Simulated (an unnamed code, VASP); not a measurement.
# Cross-check of Cu (Cu wire along [100], 4 atoms a period) between VASP and the unnamed code, part 2 of 2

One calculation is typed for both programs; each brings its own data sets. How far apart do they land? Of the first pair: The structure shown is the start of the unnamed-code relaxation below; VASP solves that cell, so the two are compared at the walk's first step.

VASP 6.6.1 and the unnamed code.

So far: Starting point; the unnamed code: relaxation, PBE; VASP: single point, PBE, start cell, pair 1.

## (3) VASP: single point, PBE, start cell, pair 1 (continued)

Level of this step: PBE; plane waves and PAW (Cu) (VASP).

Numbers of over 12 decimals in the logs are rounded to 6 here.

Parts of OUTCAR (step 3):

```text
ion  position               nearest neighbor table
   1  0.395  0.395  0.000-   3 2.57   4 2.57   3 2.57   4 2.57   2 2.57
   2  0.605  0.605  0.000-   3 2.57   4 2.57   3 2.57   4 2.57   1 2.57
   3  0.395  0.605  0.500-   1 2.57   2 2.57   1 2.57   2 2.57   4 2.57
   4  0.605  0.395  0.500-   1 2.57   2 2.57   1 2.57   2 2.57   3 2.57

  LATTYP: Found a simple tetragonal cell.
 ALAT       =     8.6150000000
 C/A-ratio  =     0.4213580963

 Subroutine GETGRP returns: Found 16 space group operations
 (whereof  8 operations were pure point group operations)

The static configuration has the point symmetry D_2h.
 The point group associated with its full space group is D_4h.

 Found     12 irreducible k-points:

   k-points           NKPTS =     12   k-points in BZ     NKDIM =     12   number of bands    NBANDS=     28

   dimension x,y,z NGX =    64 NGY =   64 NGZ =   28
   dimension x,y,z NGXF=   128 NGYF=  128 NGZF=   56

   ENCUT  =  520.0 eV  38.22 Ry    6.18 a.u.  16.02 16.02  6.75*2*pi/ulx,y,z

   NELECT =      44.0000    total number of electrons

 k-points in reciprocal lattice and weights: Automatic mesh
   0.00000000  0.00000000  0.00000000       0.043
   0.00000000  0.00000000  0.04347826       0.087
   0.00000000  0.00000000  0.08695652       0.087
   0.00000000  0.00000000  0.13043478       0.087
   0.00000000  0.00000000  0.17391304       0.087
   0.00000000  0.00000000  0.21739130       0.087
   0.00000000  0.00000000  0.26086957       0.087
   0.00000000  0.00000000  0.30434783       0.087
   0.00000000  0.00000000  0.34782609       0.087
   0.00000000  0.00000000  0.39130435       0.087
   0.00000000  0.00000000  0.43478261       0.087
   0.00000000  0.00000000  0.47826087       0.087

 average (electrostatic) potential at core
       1 -72.5665       2 -72.5665       3 -72.5665       4 -72.5665

 E-fermi :  -2.2343

 k-point     1 :       0.0000    0.0000    0.0000
  band No.  band energies     occupation
    ...
     19      -3.4536      2.00000
     20      -3.4030      2.00000
     21      -3.1395      2.00000
     22      -2.6494      1.99950
     23      -2.6494      1.99950
     24      -0.2688      0.00000
     25       0.1331      0.00000
     26       0.3461      0.00000
     27       2.7071      0.00000
     28       2.7071      0.00000

 k-point     2 :       0.0000    0.0000    0.0435
  band No.  band energies     occupation
    ...
     19      -3.4483      2.00000
     20      -3.4040      2.00000
     21      -3.1525      2.00000
     22      -2.6331      1.99931
     23      -2.6331      1.99931
     24      -0.2446      0.00000
     25       0.1642      0.00000
     26       0.3634      0.00000
     27       2.7258      0.00000
     28       2.7258      0.00000

 k-point     3 :       0.0000    0.0000    0.0870
  band No.  band energies     occupation
    ...
     19      -3.4418      2.00000
     20      -3.4068      2.00000
     21      -3.1893      2.00000
     22      -2.5835      1.99815
     23      -2.5835      1.99815
     24      -0.1728      0.00000
     25       0.2559      0.00000
     26       0.4148      0.00000
     27       2.7806      0.00000
     28       2.7814      0.00000

  Total       -1.9927554     -1.9927554     -6.3585925      0.0000000      0.0000000      0.0000000
  in kB      -11.8507923    -11.8507923    -37.8141540      0.0000000      0.0000000      0.0000000
  external PRESSURE =     -20.5052462 kB  Pullay stress =       0.0000000 kB

  energy-cutoff  :      520.00
  volume of cell :      269.41
      direct lattice vectors                 reciprocal lattice vectors
     8.615000000  0.000000000  0.000000000     0.116076611  0.000000000  0.000000000
     0.000000000  8.615000000  0.000000000     0.000000000  0.116076611  0.000000000
     0.000000000  0.000000000  3.630000000     0.000000000  0.000000000  0.275482094

 POSITION                                       TOTAL-FORCE (eV/Angst)
 -----------------------------------------------------------------------------------
      3.40000      3.40000      0.00000         0.619484      0.619484      0.000000
      5.21500      5.21500      0.00000        -0.619484     -0.619484     -0.000000
      3.40000      5.21500      1.81500         0.619484     -0.619484      0.000000
      5.21500      3.40000      1.81500        -0.619484      0.619484      0.000000
 -----------------------------------------------------------------------------------
    total drift:                                0.000000      0.000000      0.000000

  FREE ENERGIE OF THE ION-ELECTRON SYSTEM (eV)
  ---------------------------------------------------
  free  energy   TOTEN  =        -9.5338955830 eV

  energy  without entropy=       -9.5136845414  energy(sigma->0) =       -9.52379006

 total charge
# of ion       s       p       d       tot
------------------------------------------
    1        0.413   0.155   9.253   9.821
    2        0.413   0.155   9.253   9.821
    3        0.413   0.155   9.253   9.821
    4        0.413   0.155   9.253   9.821
--------------------------------------------------
tot          1.651   0.621  37.012  39.283

[... 3 further parts left out ...]
```

## (4) Side by side

Known differences besides the potentials themselves: the data sets hold 76 valence electrons in the unnamed code (on its default PAW (the set named soft_2) files) and 44 in VASP; the cutoff is 420 eV in the unnamed code and 520 eV in VASP. Total energies have different zeros and are not compared.

Forces (eV/Å; atoms numbered as in POSCAR):

```csv
atom,"unnamed code x, y, z","VASP x, y, z"
Cu1,"0.638, 0.638, 0.000","0.619, 0.619, 0.000"
Cu2,"-0.638, -0.638, 0.000","-0.619, -0.619, 0.000"
Cu3,"0.638, -0.638, 0.000","0.619, -0.619, 0.000"
Cu4,"-0.638, 0.638, 0.000","-0.619, 0.619, 0.000"
```

The forces differ by 15 meV/Å r.m.s., which is 2.9 % of the r.m.s. force of 0.506 eV/Å (both taken over all components).

## (5) the unnamed code: relaxation, PBE

This run makes the geometry at which the two programs are then compared. The cell compared in this pair holds 183.63 Å³, against 269.41 Å³ for the pair before.

The structure compared here is the end of the unnamed-code relaxation.

This is the run of step 2 again, met here at its other cell.

## (6) VASP: single point, PBE, cell relaxed in part, pair 2

The same cell, functional, mesh and smearing now go to VASP, with its own data sets.

Input file INCAR:

```
SYSTEM = Cu
PREC = Accurate
ENCUT = 600
EDIFF = 1E-06
NELM = 120
ISMEAR = -1
SIGMA = 0.05
LREAL = .FALSE.
ALGO = Normal
GGA = PE
NBANDS = 28
LASPH = .TRUE.
LORBIT = 11
LWAVE = .FALSE.
LCHARG = .FALSE.
ISIF = 2
GGA_COMPAT = .FALSE.
```

Input file POSCAR:

```
Cu
1.0
    8.6150000000      0.0000000000      0.0000000000
    0.0000000000      8.6150000000      0.0000000000
    0.0000000000      0.0000000000      2.4741273397
Cu
4
Direct
    0.3778917282      0.3778917282      0.0000000000
    0.6221082718      0.6221082718      0.0000000000
    0.3778917282      0.6221082718      0.5000000000
    0.6221082718      0.3778917282      0.5000000000
```

Input file KPOINTS:

```
Automatic mesh
0
Gamma
1 1 23
0 0 0
```

PAW data sets: Cu (PBE family, release 64).

Started as:

```
$ mpirun -np 1 vasp_std
```

What it wrote:

```text
[... set-up lines as in an earlier step ...]
 entering main loop
       N       E                     dE             d eps       ncg     rms          rms(c)
DAV:   1     0.349080583845E+03    0.34908E+03   -0.19633E+04   672   0.188E+03
DAV:   2     0.973493938795E+01   -0.33935E+03   -0.32653E+03   672   0.358E+02
DAV:   3    -0.124209627636E+02   -0.22156E+02   -0.20415E+02   752   0.145E+02
DAV:   4    -0.133041942123E+02   -0.88323E+00   -0.87288E+00   740   0.325E+01
[...]
DAV:  15    -0.111577507241E+02   -0.36118E-05   -0.47914E-06   624   0.325E-02    0.533E-03
DAV:  16    -0.111577491847E+02    0.15394E-05   -0.20444E-06   468   0.226E-02    0.411E-04
DAV:  17    -0.111577492281E+02   -0.43373E-07   -0.50086E-07   396   0.838E-03
   1 F= -.11157749E+02 E0= -.11152038E+02  d E =-.114229E-01
```

OUTCAR, selected parts (step 6):

```text
  Total        0.4328450      0.4328450      0.2055394     -0.0000000      0.0000000      0.0000000
  in kB        3.7766815      3.7766815      1.7933829     -0.0000000      0.0000000      0.0000000
  external PRESSURE =       3.1155820 kB  Pullay stress =       0.0000000 kB

 POSITION                                       TOTAL-FORCE (eV/Angst)
 -----------------------------------------------------------------------------------
      3.25554      3.25554      0.00000        -0.024132     -0.024132     -0.000000
      5.35946      5.35946      0.00000         0.024132      0.024132      0.000000
      3.25554      5.35946      1.23706        -0.024132      0.024132      0.000000
      5.35946      3.25554      1.23706         0.024132     -0.024132     -0.000000
 -----------------------------------------------------------------------------------
    total drift:                                0.000000      0.000000      0.000000

  FREE ENERGIE OF THE ION-ELECTRON SYSTEM (eV)
  ---------------------------------------------------
  free  energy   TOTEN  =       -11.1577492281 eV

  energy  without entropy=      -11.1463262919  energy(sigma->0) =      -11.15203776

[... 1 part as in an earlier step ...]

[... 2 further parts left out ...]
[key lines of the parts left out:]
E-fermi :  -1.2387
```

## (7) Comparison

What differs besides the data sets and the points named for the pairs above, as far as they apply: the data sets hold 76 valence electrons in the unnamed code (on its default PAW (the set named soft_2) files) and 44 in VASP; the cutoff is 420 eV in the unnamed code and 600 eV in VASP; the unnamed code's pressure holds a Pulay correction, VASP's none. Total energies have different zeros and are not compared.

Compared:

```csv
quantity,unnamed code,VASP,difference
pressure (GPa),0.18,0.31,-0.13
```

The largest component of a force difference here is 22 meV/Å.

## (8) Summary of results

```
r.m.s. force difference (single point, PBE, start cell, pair 1)           : 2.9 % of the r.m.s. force
r.m.s. force difference (single point, PBE, cell relaxed in part, pair 2) : 18 meV/Å
```

**Reading.** The r.m.s. force difference is 18 meV/Å (single point, PBE, cell relaxed in part, pair 2), beyond the 12 meV/Å picked in this series as the mark of a large difference. The data sets hold unlike numbers of valence electrons (76 in the unnamed code and 44 in VASP), so part of the differences may come from the potentials. What causes the difference of the single point, PBE, cell relaxed in part, pair 2 pair stays open here. Such differences can come from data sets, numerical settings and the points named under the comparisons, not from the functional's error against experiment.

[Lines on the potential files, build, host, timing and source positions are cut from VASP's logs without a mark.]

[Logs are printed without paths, hosts, clocks, repeated set-up lines and the standing remarks that a program may print on its own settings, such as how far it seeks lower states.]

[Hosts, paths, dates, database ids (printed as entryN), source tags and the programs' standing remarks are cut or masked in the printed files.]

[VASP runs that did not converge can be left out without a line of their own.]
